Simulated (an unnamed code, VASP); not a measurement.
# Ga7As7H16 (GaAs wire along [100], 14 atoms a period, H-terminated) in two plane-wave programs, part 3 of 3

One calculation is typed for both programs; each brings its own data sets. How far apart do they land? Of the first pair: The structure shown is the start of the unnamed-code relaxation below; VASP solves that cell, so the two are compared at the walk's first step.

VASP 6.6.1 and the unnamed code.

So far. Step 4 (Comparison): The forces differ by 31 meV/Å r.m.s., which is 16.4 % of the r.m.s. force of 0.187 eV/Å (both taken over all components). Step 5 (unnamed code: relaxation, PBE): This is the run of step 2 again, met here at its other cell.

## 6. VASP: single point, PBE, relaxed atoms in a fixed cell, pair 2

Level of this step: PBE; plane waves and PAW (Ga_d, H, As) (VASP).

The same cell, functional, mesh and smearing now go to VASP, with its own data sets.

Input file INCAR:

```
SYSTEM = Ga7As7H16
PREC = Accurate
ENCUT = 500
EDIFF = 1E-06
NELM = 120
ISMEAR = -1
SIGMA = 0.05
LREAL = .FALSE.
ALGO = Normal
GGA = PE
NBANDS = 92
LORBIT = 11
LWAVE = .FALSE.
LCHARG = .FALSE.
ISIF = 2
LASPH = .TRUE.
GGA_COMPAT = .FALSE.
EFERMI = MIDGAP
KPAR = 4
```

Input file POSCAR:

```
Ga7As7H16
1.0
   15.7950000000      0.0000000000      0.0000000000
    0.0000000000     15.7950000000      0.0000000000
    0.0000000000      0.0000000000      6.2036278467
Ga H As
7 16 7
Direct
    0.2723413411      0.6529803571      0.9265326272
    0.4525492665      0.4544551254      0.0052752930
    0.6324279707      0.6403407944      0.0378540473
    0.2690232970      0.4511949481      0.5128958104
    0.4628082300      0.2666132580      0.4788270811
    0.4488024534      0.6186092849      0.5037096961
    0.6330475432      0.4515544222      0.4986596467
    0.3173253007      0.3168254694      0.1379760321
    0.4140006056      0.7781605140      0.1963993190
    0.1915821091      0.6146141746      0.0322546605
    0.6904268832      0.7070956015      0.1516904326
    0.2206059266      0.5182846487      0.3739791016
    0.5372888912      0.2331430207      0.3356532083
    0.7043047312      0.4004750460      0.3807442875
    0.2998458643      0.7549551978      0.4086713351
    0.6016101619      0.7668031172      0.6243347266
    0.7785097229      0.5992287872      0.6727603519
    0.2259618562      0.3814170130      0.6542102181
    0.4023724855      0.2096996347      0.6154624597
    0.2741317102      0.7345439277      0.7822989515
    0.4884265324      0.7788498386      0.8478120767
    0.5995291859      0.3193765461      0.8621398343
    0.7636355150      0.4888108170      0.9038503621
    0.3739857204      0.3721765569      0.2782857985
    0.3570540313      0.7043962026      0.2595567267
    0.5455528348      0.5424228878      0.2545662267
    0.3620214611      0.5400279621      0.7601645933
    0.5354111051      0.3709321257      0.7333298519
    0.5417924232      0.7089297043      0.7483960974
    0.7074084253      0.5470628653      0.7717091472
```

Input file KPOINTS:

```
Automatic mesh
0
Gamma
1 1 10
0 0 0
```

The projector-augmented-wave data sets are Ga_d, H and As (PBE family, release 64).

Command:

```sh
> mpirun -np 4 vasp_std
```

The log of the run:

```text
[banner, memory and clock lines left out]
running    4 mpi-ranks, on    1 nodes
[...]
[... a notice as in an earlier step ...]

 LDA part: xc-table for (Slater+PW92), standard interpolation
 POSCAR, INCAR and KPOINTS ok, starting setup
[...]
entering main loop
       N       E                     dE             d eps       ncg     rms          rms(c)
DAV:   1     0.914173538402E+03    0.91417E+03   -0.54819E+04  1344   0.125E+03
DAV:   2     0.114112496179E+02   -0.90276E+03   -0.87273E+03  1504   0.285E+02
DAV:   3    -0.104586497914E+03   -0.11600E+03   -0.11525E+03  1356   0.109E+02
DAV:   4    -0.111557973382E+03   -0.69715E+01   -0.69510E+01  1520   0.298E+01
[...]
DAV:  22    -0.106462413332E+03   -0.12072E-04   -0.82343E-07   904   0.342E-03    0.379E-04
DAV:  23    -0.106462415264E+03   -0.19318E-05   -0.30558E-07   968   0.321E-03    0.295E-04
DAV:  24    -0.106462415570E+03   -0.30592E-06   -0.11780E-07   888   0.185E-03
   1 F= -.10646242E+03 E0= -.10646242E+03  d E =-.475722E-12
```

Parts of OUTCAR (step 6):

```text
  Total        0.1017670      0.1045910     -3.4281187      0.0112178     -0.0123214     -0.0094132
  in kB        0.1053495      0.1082729     -3.5487993      0.0116127     -0.0127551     -0.0097446
  external PRESSURE =      -1.1117256 kB  Pullay stress =       0.0000000 kB

 POSITION                                       TOTAL-FORCE (eV/Angst)
 -----------------------------------------------------------------------------------
      4.30163     10.31382      5.74786        -0.036065      0.012060     -0.000969
      7.14802      7.17812      0.03273         0.001377     -0.002874     -0.001941
      9.98920     10.11418      0.23483         0.022637      0.029031      0.020299
      4.24922      7.12662      3.18181        -0.041642     -0.012401      0.007520
      7.31006      4.21116      2.97047         0.006254     -0.035578      0.002572
      7.08883      9.77093      3.12483         0.003626      0.005472      0.002899
      9.99899      7.13230      3.09350         0.027737     -0.014521     -0.019894
      5.01215      5.00426      0.85595        -0.046158     -0.044024     -0.047335
      6.53914     12.29105      1.21839         0.039791      0.056496     -0.017688
      3.02604      9.70783      0.20010         0.027326      0.011419     -0.012154
     10.90529     11.16858      0.94103        -0.010464     -0.014022     -0.009584
      3.48447      8.18631      2.32003         0.013191     -0.013036      0.011708
      8.48648      3.68249      2.08227        -0.015057      0.007204      0.011688
     11.12449      6.32550      2.36200        -0.014406      0.010310      0.008784
[...]
-----------------------------------------------------------------------------------
    total drift:                               -0.003672      0.001158      0.000152

  FREE ENERGIE OF THE ION-ELECTRON SYSTEM (eV)
  ---------------------------------------------------
  free  energy   TOTEN  =      -106.4624155701 eV

  energy  without entropy=     -106.4624155701  energy(sigma->0) =     -106.46241557

[... 1 part as in an earlier step ...]

[... 2 further parts left out ...]
[key lines of the parts left out:]
E-fermi :  -2.3321
```

## 7. Differences

What differs besides the data sets and the points named for the pairs above, as far as they apply: the data sets hold 212 valence electrons in the unnamed code (on its default PAW (the set named soft_2) files) and 142 in VASP; the cutoff is 420 eV in the unnamed code and 500 eV in VASP. Total energies have different zeros and are not compared.

Both answers:

```
              quantity  unnamed  VASP  difference
        pressure (GPa)   -0.13  -0.11       -0.02
gap on the k mesh (eV)   2.944  2.941      +0.002
```

Forces on 7 of the 30 atoms, those with the largest forces and the largest differences (eV/Å; atoms numbered as in POSCAR):

```csv
atom,"unnamed code x, y, z","VASP x, y, z"
H8,"0.001, 0.002, -0.002","-0.046, -0.044, -0.047"
H17,"-0.002, 0.000, 0.001","0.059, 0.044, -0.031"
H22,"-0.001, 0.001, -0.001","0.052, -0.042, 0.041"
H23,"-0.001, 0.002, -0.001","0.049, -0.048, 0.043"
As25,"0.006, 0.010, 0.000","0.002, -0.090, -0.032"
As29,"-0.001, 0.015, -0.005","-0.007, -0.086, -0.001"
As30,"-0.001, -0.003, -0.005","-0.101, 0.002, -0.020"
```

The forces differ by 34 meV/Å r.m.s., where the r.m.s. force is 0.004 eV/Å in the unnamed code and 0.033 eV/Å in VASP: the atoms lie near their places of rest in the unnamed code, so a percentage would say little (all taken over all components). A gap on the mesh is an upper bound, since the band edges may lie between its points.

## 8. Summary of results

```
r.m.s. force difference (single point, PBE, start cell, pair 1)                    : 31 meV/Å
r.m.s. force difference (single point, PBE, relaxed atoms in a fixed cell, pair 2) : 34 meV/Å
```

**Reading.** The r.m.s. force difference is 34 meV/Å (single point, PBE, relaxed atoms in a fixed cell, pair 2), beyond the 12 meV/Å picked in this series as the mark of a large difference. The data sets hold unlike numbers of valence electrons (212 in the unnamed code and 142 in VASP), so part of the differences may come from the potentials. What causes the difference of the single point, PBE, start cell, pair 1 pair stays open here. What causes the difference of the single point, PBE, relaxed atoms in a fixed cell, pair 2 pair stays open here. Such differences can come from data sets, numerical settings and the points named under the comparisons, not from the functional's error against experiment.

[Lines on the potential files, build, host, timing and source positions are cut from VASP's logs without a mark.]

[Logs are printed without paths, hosts, clocks, repeated set-up lines and the standing remarks that a program may print on its own settings, such as how far it seeks lower states.]

[Hosts, paths, dates, database ids (printed as entryN), source tags and the programs' standing remarks are cut or masked in the printed files.]

[VASP runs that did not converge can be left out without a line of their own.]
